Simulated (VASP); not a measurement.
Consider the following.

```
MoSe2
1.0
    3.34899     0.00000     0.00000
   -1.67450     2.90031     0.00000
    0.00000     0.00000    13.99275
Mo Se
2 4
Cartesian
  0.00000   0.00000   3.49819
  0.00000   0.00000  10.49456
  0.00000   1.93354   5.16262
  1.67450   0.96677   8.83012
  1.67450   0.96677  12.15900
  0.00000   1.93354   1.83375
```

Method: PBE GGA, VASP's PBE PAW potentials (set 64) (plane waves; VASP). Run with 300 eV cut-off, 7×7×2 Γ-centred mesh, Gaussian smearing of 0.010 eV, potentials Mo_sv Se.

At this cut-off the stress carries a Pulay error, which pulls relaxed volumes low.

Problem. Give the stress tensor in GPa (positive for a compressed cell).

Solution. 
```
-1.57   0.00   0.00
 0.00  -1.57   0.00
 0.00   0.00  -0.11
```
The pressure is its mean diagonal, -1.08 GPa.

The structure comes from a computed database's MoSe2 entry; how it stands against other phases isn't given here. The cell was not relaxed at this level.
